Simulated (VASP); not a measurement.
# From one sheet to two: 1T-TiS2 monolayer

What are the lattice, gap and band positions of 1T-TiS2 monolayer, and what does a second sheet change?

Program: VASP 6.6.1. Level of theory: r2SCAN with rVV10, no spin polarisation; plane waves and PAW (Ti, S). Results are calculated unless marked as measured.

### Step 1. Set-up

The cell holds 3 atoms: 1 Ti and 2 S. Cell: a = 3.410 Å, b = 3.410 Å, c = 22.000 Å, α = 90.0°, β = 90.0°, γ = 120.0°. Vacuum lies along c.

Coordinates:

```xyz
3
Lattice="3.4100 0.0000 0.0000 -1.7050 2.9531 0.0000 0.0000 0.0000 22.0000" Properties=species:S:1:pos:R:3
Ti    0.0000    0.0000   11.0000
S     0.0000    1.9688    9.5000
S     1.7050    0.9844   12.5000
```

### Step 2. Relaxing the monolayer

The sheet's cell relaxes in its plane with the atoms, while the vacuum is kept.

The input, INCAR:

```
SYSTEM = TiS2
PREC = Normal
ENCUT = 350
EDIFF = 1E-06
NELM = 120
ISMEAR = 0
SIGMA = 0.03
LREAL = .FALSE.
ALGO = Normal
METAGGA = R2SCAN
LUSE_VDW = .TRUE.
IVDW_NL = 2
BPARAM = 11.95
CPARAM = 0.0093
LASPH = .TRUE.
NBANDS = 14
LORBIT = 11
LWAVE = .FALSE.
LCHARG = .FALSE.
KPAR = 4
IBRION = 2
NSW = 50
ISIF = 3
EDIFFG = -0.015
POTIM = 0.4
IDIPOL = 3
LDIPOL = .TRUE.
DIPOL = 0.5 0.5 0.5
LATTICE_CONSTRAINTS = .TRUE. .TRUE. .FALSE.
```

The input, POSCAR:

```
TiS2
1.0
    3.4100000000      0.0000000000      0.0000000000
   -1.7050000000      2.9531466269      0.0000000000
    0.0000000000      0.0000000000     22.0000000000
Ti S
1 2
Direct
    0.0000000000      0.0000000000      0.5000000000
    0.3333333333      0.6666666667      0.4318181818
    0.6666666667      0.3333333333      0.5681818182
```

The input, KPOINTS:

```
Automatic mesh
0
Gamma
12 12 1
0 0 0
```

Potentials, in the order of the species: Ti and S (PBE family, release 64).

Started as:

```sh
$ mpirun -np 4 vasp_std
```

The log of the run:

```text
[banner, memory and clock lines left out]
running    4 mpi-ranks, on    1 nodes
 distrk:  each k-point on    1 cores,    4 groups
 distr:  one band on    1 cores,    1 groups

 POSCAR found type information on POSCAR TiS
 POSCAR found :  2 types and       3 ions
|                                                                             |
|               ----> ADVICE to this user running VASP <----                  |
|                                                                             |
|     You have switched on vdW-DFT.                                           |
|     This routine was written and supplied by Jiri Klimes. We recommend      |
|     that you carefully read and cite the following publications:            |
|       J. Klimes, D.R. Bowler, A. Michelides                                 |
|          J. Phys.: Cond Matt. 22 022201 (2010)                              |
|       J. Klimes, D.R. Bowler, A. Michelides                                 |
|          Phys. Rev. B. 83, 195131 (2011)                                    |
|     and references therein.                                                 |
|                                                                             |

|                                                                             |
|               ----> ADVICE to this user running VASP <----                  |
|                                                                             |
|     You enforced a specific xc type in the INCAR file but a different       |
|     [... a line on the potential file left out ...]
|     I HOPE YOU KNOW WHAT YOU ARE DOING!                                     |
|                                                                             |

 LDA part: xc-table for (None), standard interpolation
 POSCAR, INCAR and KPOINTS ok, starting setup
 FFT: planning ... GRIDC
 FFT: planning ... GRID_SOFT
 FFT: planning ... GRID
 WAVECAR not read
 entering main loop
       N       E                     dE             d eps       ncg     rms          rms(c)
Total rVV10 correction in eV:      0.5096376    20.5150401
Total rVV10 correction in eV:      0.5096376    20.5150401
Total rVV10 correction in eV:      0.5096376    20.5150401
Total rVV10 correction in eV:      0.5096376    20.5150401
DAV:   1     0.963227499185E+02    0.96323E+02   -0.40991E+03   540   0.600E+02
DAV:   2    -0.226380419194E+02   -0.11896E+03   -0.11253E+03   870   0.155E+02
DAV:   3    -0.388903707236E+02   -0.16252E+02   -0.15736E+02   682   0.692E+01
DAV:   4    -0.393151624435E+02   -0.42479E+00   -0.42433E+00   740   0.128E+01
DAV:   5    -0.393248176350E+02   -0.96552E-02   -0.96541E-02   718   0.203E+00    0.165E+01
Total rVV10 correction in eV:      0.5155775    20.5169958
Total rVV10 correction in eV:      0.5155775    20.5169958
Total rVV10 correction in eV:      0.5155775    20.5169958
Total rVV10 correction in eV:      0.5155775    20.5169958
DAV:   6    -0.333749473106E+02    0.59499E+01   -0.89400E+00   712   0.358E+01    0.102E+01
Total rVV10 correction in eV:      0.5103271    20.5187173
Total rVV10 correction in eV:      0.5103271    20.5187173
Total rVV10 correction in eV:      0.5103271    20.5187173
Total rVV10 correction in eV:      0.5103271    20.5187173
DAV:   7    -0.332349796309E+02    0.13997E+00   -0.55289E+00   714   0.385E+01    0.813E+00
Total rVV10 correction in eV:      0.5098262    20.5159865
Total rVV10 correction in eV:      0.5098262    20.5159865
Total rVV10 correction in eV:      0.5098262    20.5159865
Total rVV10 correction in eV:      0.5098262    20.5159865
DAV:   8    -0.327450395576E+02    0.48994E+00   -0.13494E+00   556   0.199E+01    0.368E+00
Total rVV10 correction in eV:      0.5098065    20.5170879
Total rVV10 correction in eV:      0.5098065    20.5170879
Total rVV10 correction in eV:      0.5098065    20.5170879
Total rVV10 correction in eV:      0.5098065    20.5170879
DAV:   9    -0.325787816778E+02    0.16626E+00   -0.51466E-01   742   0.122E+01    0.128E+00
Total rVV10 correction in eV:      0.5099120    20.5167493
Total rVV10 correction in eV:      0.5099120    20.5167493
Total rVV10 correction in eV:      0.5099120    20.5167493
Total rVV10 correction in eV:      0.5099120    20.5167493
DAV:  10    -0.325599939430E+02    0.18788E-01   -0.64068E-02   634   0.270E+00    0.715E-01
Total rVV10 correction in eV:      0.5094949    20.5167430
Total rVV10 correction in eV:      0.5094949    20.5167430
Total rVV10 correction in eV:      0.5094949    20.5167430
Total rVV10 correction in eV:      0.5094949    20.5167430
DAV:  11    -0.325624092879E+02   -0.24153E-02   -0.29961E-03   660   0.382E-01    0.918E-01
Total rVV10 correction in eV:      0.5126349    20.5170971
Total rVV10 correction in eV:      0.5126349    20.5170971
Total rVV10 correction in eV:      0.5126349    20.5170971
Total rVV10 correction in eV:      0.5126349    20.5170971
DAV:  12    -0.325612132150E+02    0.11961E-02   -0.21477E-02   670   0.876E-01    0.765E-01
Total rVV10 correction in eV:      0.5133587    20.5170715
Total rVV10 correction in eV:      0.5133587    20.5170715
Total rVV10 correction in eV:      0.5133587    20.5170715
Total rVV10 correction in eV:      0.5133587    20.5170715
DAV:  13    -0.325584956760E+02    0.27175E-02   -0.29616E-03   716   0.971E-01    0.586E-01
Total rVV10 correction in eV:      0.5128823    20.5169459
Total rVV10 correction in eV:      0.5128823    20.5169459
Total rVV10 correction in eV:      0.5128823    20.5169459
Total rVV10 correction in eV:      0.5128823    20.5169459
DAV:  14    -0.325584570650E+02    0.38611E-04   -0.99760E-04   586   0.231E-01    0.284E-01
Total rVV10 correction in eV:      0.5124257    20.5164675
Total rVV10 correction in eV:      0.5124257    20.5164675
Total rVV10 correction in eV:      0.5124257    20.5164675
Total rVV10 correction in eV:      0.5124257    20.5164675
DAV:  15    -0.325608750260E+02   -0.24180E-02   -0.61497E-03   604   0.539E-01    0.554E-01
Total rVV10 correction in eV:      0.5127907    20.5164786
Total rVV10 correction in eV:      0.5127907    20.5164786
Total rVV10 correction in eV:      0.5127907    20.5164786
Total rVV10 correction in eV:      0.5127907    20.5164786
DAV:  16    -0.325598660164E+02    0.10090E-02   -0.64014E-04   652   0.269E-01    0.319E-01
Total rVV10 correction in eV:      0.5139423    20.5160891
Total rVV10 correction in eV:      0.5139423    20.5160891
Total rVV10 correction in eV:      0.5139423    20.5160891
Total rVV10 correction in eV:      0.5139423    20.5160891
DAV:  17    -0.325598846108E+02   -0.18594E-04   -0.99926E-04   532   0.198E-01    0.118E-01
Total rVV10 correction in eV:      0.5142717    20.5158800
[...]
Total rVV10 correction in eV:      0.5045950    20.5156577
Total rVV10 correction in eV:      0.5045950    20.5156577
Total rVV10 correction in eV:      0.5045950    20.5156577
Total rVV10 correction in eV:      0.5045950    20.5156577
DAV:   4    -0.326433698219E+02    0.13198E-01   -0.16627E-02   580   0.169E+00    0.538E-01
Total rVV10 correction in eV:      0.5036730    20.5155575
Total rVV10 correction in eV:      0.5036730    20.5155575
Total rVV10 correction in eV:      0.5036730    20.5155575
Total rVV10 correction in eV:      0.5036730    20.5155575
DAV:   5    -0.326429038841E+02    0.46594E-03   -0.39845E-03   580   0.481E-01    0.365E-01
Total rVV10 correction in eV:      0.5037022    20.5154859
Total rVV10 correction in eV:      0.5037022    20.5154859
Total rVV10 correction in eV:      0.5037022    20.5154859
Total rVV10 correction in eV:      0.5037022    20.5154859
DAV:   6    -0.326427198342E+02    0.18405E-03   -0.44792E-04   646   0.360E-01    0.179E-01
Total rVV10 correction in eV:      0.5036542    20.5154047
Total rVV10 correction in eV:      0.5036542    20.5154047
Total rVV10 correction in eV:      0.5036542    20.5154047
Total rVV10 correction in eV:      0.5036542    20.5154047
DAV:   7    -0.326427554975E+02   -0.35663E-04   -0.12861E-04   614   0.804E-02    0.403E-02
Total rVV10 correction in eV:      0.5036530    20.5153591
Total rVV10 correction in eV:      0.5036530    20.5153591
Total rVV10 correction in eV:      0.5036530    20.5153591
Total rVV10 correction in eV:      0.5036530    20.5153591
DAV:   8    -0.326427913134E+02   -0.35816E-04   -0.92350E-06   654   0.236E-02    0.128E-02
Total rVV10 correction in eV:      0.5036898    20.5153185
Total rVV10 correction in eV:      0.5036898    20.5153185
Total rVV10 correction in eV:      0.5036898    20.5153185
Total rVV10 correction in eV:      0.5036898    20.5153185
DAV:   9    -0.326428280601E+02   -0.36747E-04   -0.39283E-06   610   0.139E-02    0.515E-03
Total rVV10 correction in eV:      0.5037611    20.5152271
Total rVV10 correction in eV:      0.5037611    20.5152271
Total rVV10 correction in eV:      0.5037611    20.5152271
Total rVV10 correction in eV:      0.5037611    20.5152271
DAV:  10    -0.326429060271E+02   -0.77967E-04   -0.66764E-06   616   0.199E-02    0.813E-03
Total rVV10 correction in eV:      0.5037990    20.5151731
Total rVV10 correction in eV:      0.5037990    20.5151731
Total rVV10 correction in eV:      0.5037990    20.5151731
Total rVV10 correction in eV:      0.5037990    20.5151731
DAV:  11    -0.326429561219E+02   -0.50095E-04   -0.28108E-06   584   0.105E-02    0.474E-03
Total rVV10 correction in eV:      0.5038353    20.5150987
Total rVV10 correction in eV:      0.5038353    20.5150987
Total rVV10 correction in eV:      0.5038353    20.5150987
Total rVV10 correction in eV:      0.5038353    20.5150987
DAV:  12    -0.326430004758E+02   -0.44354E-04   -0.78016E-06   616   0.164E-02    0.256E-03
Total rVV10 correction in eV:      0.5038358    20.5150812
Total rVV10 correction in eV:      0.5038358    20.5150812
Total rVV10 correction in eV:      0.5038358    20.5150812
Total rVV10 correction in eV:      0.5038358    20.5150812
DAV:  13    -0.326430099103E+02   -0.94345E-05   -0.54542E-07   566   0.617E-03    0.994E-04
Total rVV10 correction in eV:      0.5038339    20.5150646
Total rVV10 correction in eV:      0.5038339    20.5150646
Total rVV10 correction in eV:      0.5038339    20.5150646
Total rVV10 correction in eV:      0.5038339    20.5150646
DAV:  14    -0.326430140287E+02   -0.41184E-05   -0.29569E-07   484   0.391E-03    0.677E-04
Total rVV10 correction in eV:      0.5038282    20.5150532
Total rVV10 correction in eV:      0.5038282    20.5150532
Total rVV10 correction in eV:      0.5038282    20.5150532
Total rVV10 correction in eV:      0.5038282    20.5150532
DAV:  15    -0.326430151957E+02   -0.11670E-05   -0.16878E-07   524   0.367E-03    0.873E-04
Total rVV10 correction in eV:      0.5038275    20.5150508
Total rVV10 correction in eV:      0.5038275    20.5150508
Total rVV10 correction in eV:      0.5038275    20.5150508
Total rVV10 correction in eV:      0.5038275    20.5150508
DAV:  16    -0.326430155013E+02   -0.30555E-06   -0.27266E-08   470   0.125E-03
Total rVV10 correction in eV:      0.5038258    20.5150501
Total rVV10 correction in eV:      0.5038258    20.5150501
Total rVV10 correction in eV:      0.5038258    20.5150501
Total rVV10 correction in eV:      0.5038258    20.5150501
Total rVV10 correction in eV:      0.5038264    20.5150499
Total rVV10 correction in eV:      0.5038264    20.5150499
Total rVV10 correction in eV:      0.5038264    20.5150499
Total rVV10 correction in eV:      0.5038264    20.5150499
   2 F= -.32643016E+02 E0= -.32642822E+02  d E =-.822838E-01
[...]
3 F= -.32644280E+02 E0= -.32644085E+02  d E =-.835478E-01
[...]
4 F= -.32659771E+02 E0= -.32659480E+02  d E =-.154915E-01
[...]
5 F= -.32673207E+02 E0= -.32673207E+02  d E =-.289276E-01
[...]
6 F= -.32673214E+02 E0= -.32673214E+02  d E =-.289349E-01
 curvature:  -1.61 expect dE=-0.115E-03 dE for cont linesearch -0.792E-08
 trial: gam=-0.01472 g(F)=  0.193E-04 g(S)=  0.521E-04 ort =-0.102E-04 (trialstep = 0.137E+01)
 search vector abs. value=  0.763E-04
 bond charge predicted
       N       E                     dE             d eps       ncg     rms          rms(c)
Total rVV10 correction in eV:      0.5132554    20.5150579
Total rVV10 correction in eV:      0.5132554    20.5150579
Total rVV10 correction in eV:      0.5132554    20.5150579
Total rVV10 correction in eV:      0.5132554    20.5150579
DAV:   1    -0.326733191285E+02   -0.10464E-03   -0.61653E-03   532   0.459E-01    0.844E-02
Total rVV10 correction in eV:      0.5134089    20.5150532
Total rVV10 correction in eV:      0.5134089    20.5150532
Total rVV10 correction in eV:      0.5134089    20.5150532
Total rVV10 correction in eV:      0.5134089    20.5150532
DAV:   2    -0.326733392852E+02   -0.20157E-04   -0.75029E-04   678   0.383E-01    0.111E-01
Total rVV10 correction in eV:      0.5134115    20.5150610
Total rVV10 correction in eV:      0.5134115    20.5150610
Total rVV10 correction in eV:      0.5134115    20.5150610
Total rVV10 correction in eV:      0.5134115    20.5150610
DAV:   3    -0.326732455338E+02    0.93751E-04   -0.10202E-04   564   0.160E-01    0.577E-02
Total rVV10 correction in eV:      0.5134593    20.5150547
Total rVV10 correction in eV:      0.5134593    20.5150547
Total rVV10 correction in eV:      0.5134593    20.5150547
Total rVV10 correction in eV:      0.5134593    20.5150547
DAV:   4    -0.326732399806E+02    0.55532E-05   -0.94907E-06   532   0.236E-02    0.277E-02
Total rVV10 correction in eV:      0.5134813    20.5150533
Total rVV10 correction in eV:      0.5134813    20.5150533
Total rVV10 correction in eV:      0.5134813    20.5150533
Total rVV10 correction in eV:      0.5134813    20.5150533
DAV:   5    -0.326732341730E+02    0.58076E-05   -0.39797E-06   532   0.294E-02    0.931E-03
Total rVV10 correction in eV:      0.5134833    20.5150528
Total rVV10 correction in eV:      0.5134833    20.5150528
Total rVV10 correction in eV:      0.5134833    20.5150528
Total rVV10 correction in eV:      0.5134833    20.5150528
DAV:   6    -0.326732340940E+02    0.79017E-07   -0.49892E-07   380   0.803E-03
Total rVV10 correction in eV:      0.5134842    20.5150508
Total rVV10 correction in eV:      0.5134842    20.5150508
Total rVV10 correction in eV:      0.5134842    20.5150508
Total rVV10 correction in eV:      0.5134842    20.5150508
Total rVV10 correction in eV:      0.5134846    20.5150527
Total rVV10 correction in eV:      0.5134846    20.5150527
Total rVV10 correction in eV:      0.5134846    20.5150527
Total rVV10 correction in eV:      0.5134846    20.5150527
   7 F= -.32673234E+02 E0= -.32673234E+02  d E =-.196896E-04
 trial-energy change:   -0.000020  1 .order   -0.000016   -0.000098    0.000066
 step:   0.8153(harm=  0.8153)  dis= 0.00071  next Energy=   -32.673244 (dE=-0.292E-04)
 reached required accuracy - stopping structural energy minimisation
```

Run time: 6.3 min. Hardware: 4 MPI ranks of AMD EPYC 7R43, shared host; peak memory 1.1 GiB.

Lines that name or quote the potential files are left out of all logs, and their timing lines are given in words.

From OUTCAR (step 2):

```text
ion  position               nearest neighbor table
   1  0.000  0.000  0.500-   2 2.48   3 2.48   2 2.48   3 2.48   3 2.48   2 2.48
   2  0.333  0.667  0.432-   1 2.48   1 2.48   1 2.48
   3  0.667  0.333  0.568-   1 2.48   1 2.48   1 2.48

  LATTYP: Found a hexagonal cell.
 ALAT       =     3.4100000000
 C/A-ratio  =     6.4516129032

 Subroutine GETGRP returns: Found 12 space group operations
 (whereof 12 operations were pure point group operations)

The static configuration has the point symmetry D_3d.

 Found     19 irreducible k-points:

   k-points           NKPTS =     19   k-points in BZ     NKDIM =     19   number of bands    NBANDS=     14

   dimension x,y,z NGX =    16 NGY =   16 NGZ =  108
   dimension x,y,z NGXF=    32 NGYF=   32 NGZF=  216

   ENCUT  =  350.0 eV  25.72 Ry    5.07 a.u.   5.20  5.20 33.56*2*pi/ulx,y,z

   NELECT =      16.0000    total number of electrons

 k-points in reciprocal lattice and weights: Automatic mesh
   0.00000000  0.00000000  0.00000000       0.007
   0.08333333 -0.00000000  0.00000000       0.042
   0.16666667  0.00000000  0.00000000       0.042
   0.25000000  0.00000000  0.00000000       0.042
   0.33333333 -0.00000000  0.00000000       0.042
   0.41666667  0.00000000  0.00000000       0.042
   0.50000000  0.00000000  0.00000000       0.021
   0.08333333  0.08333333  0.00000000       0.042
   0.16666667  0.08333333  0.00000000       0.083
[...]
0.33333333  0.25000000  0.00000000       0.083
   0.33333333  0.33333333  0.00000000       0.014

 dipolmoment           0.000000      0.000000     -0.000000 electrons x Angstroem

 average (electrostatic) potential at core
       1 -37.7573       2 -97.4725       3 -97.4725

 E-fermi :  -3.3919

 k-point     1 :       0.0000    0.0000    0.0000
  band No.  band energies     occupation
    ...
      4      -6.4901      2.00000
      5      -6.4901      2.00000
      6      -4.9597      2.00000
      7      -3.4820      1.99998
      8      -3.4820      1.99998
      9      -2.9653      0.00000
     10      -2.9653      0.00000
     11      -2.2280      0.00000
     12       0.2772      0.00000
     13       0.2772      0.00000
    ...

 k-point     2 :       0.0833   -0.0000    0.0000
  band No.  band energies     occupation
    ...
      4      -6.7391      2.00000
      5      -6.4615      2.00000
      6      -4.7533      2.00000
      7      -4.1880      2.00000
      8      -3.8851      2.00000
      9      -2.7762      0.00000
     10      -2.5771      0.00000
     11      -2.0822      0.00000
     12      -0.0171      0.00000
     13       0.2004      0.00000
    ...

 k-point     3 :       0.1667    0.0000    0.0000
  band No.  band energies     occupation
    ...
      4      -7.1943      2.00000
      5      -6.3946      2.00000
      6      -5.3474      2.00000
      7      -4.4983      2.00000
      8      -4.3924      2.00000
      9      -2.8106      0.00000
     10      -2.1339      0.00000
     11      -1.8093      0.00000
     12      -0.4545      0.00000
     13       0.0610      0.00000
    ...

  Total       -0.0244154     -0.0244154     -0.0487048      0.0000000      0.0000000     -0.0000000
  in kB       -0.1773422     -0.1773422     -0.3537695      0.0000000      0.0000000     -0.0000000
  external PRESSURE =      -0.2361513 kB  Pullay stress =       0.0000000 kB

  energy-cutoff  :      350.00
  volume of cell :      220.58
      direct lattice vectors                 reciprocal lattice vectors
     3.402547576 -0.000000000  0.000000000     0.293897433  0.169681762  0.000000000
    -1.701273788  2.946692639  0.000000000     0.000000000  0.339363525  0.000000000
     0.000000000  0.000000000 22.000000000     0.000000000  0.000000000  0.045454545

 POSITION                                       TOTAL-FORCE (eV/Angst)
 -----------------------------------------------------------------------------------
      0.00000      0.00000     11.00000         0.000000      0.000000      0.000000
     -0.00000      1.96446      9.58939        -0.000000      0.000000      0.014031
      1.70127      0.98223     12.41061         0.000000     -0.000000     -0.014031
 -----------------------------------------------------------------------------------
    total drift:                                0.000000     -0.000000     -0.000000

  FREE ENERGIE OF THE ION-ELECTRON SYSTEM (eV)
  ---------------------------------------------------
  free  energy   TOTEN  =       -32.6732340940 eV

  energy  without entropy=      -32.6732340370  energy(sigma->0) =      -32.67323407

 reached required accuracy - stopping structural energy minimisation

 vacuum level on the upper side and lower side of the slab         2.560         2.560

 total charge
# of ion       s       p       d       tot
------------------------------------------
    1        0.451   0.817   2.370   3.637
    2        1.346   2.400   0.000   3.745
    3        1.346   2.400   0.000   3.745
--------------------------------------------------
tot          3.142   5.616   2.370  11.128

[... 3 further parts left out ...]
```

This run has no spin polarisation, although Ti can carry a moment. The gap is read on the k-mesh alone, so it is an upper bound where the band edges lie off the mesh. The PAW data sets were made with PBE, which is usual practice but a small mismatch for other functionals. The data set Ti keeps the semicore shell frozen, which is cheaper and a little less accurate. The run keeps the 12 symmetry operations of its start, so it cannot find a distortion of lower symmetry.

(Continued in part 2 of 7.)

[Lines on the potential files, build, host, timing and source positions are cut from VASP's logs without a mark.]

[Logs are printed without paths, hosts, clocks, repeated set-up lines and the standing remarks that a program may print on its own settings, such as how far it seeks lower states.]

[Hosts, paths, dates, database ids (printed as entryN), source tags and the programs' standing remarks are cut or masked in the printed files.]

[Runs that stopped without an error message from VASP are left out.]

[In band tables of VASP the shares of atoms and orbitals are scaled to a sum of 1 inside the atoms' spheres.]
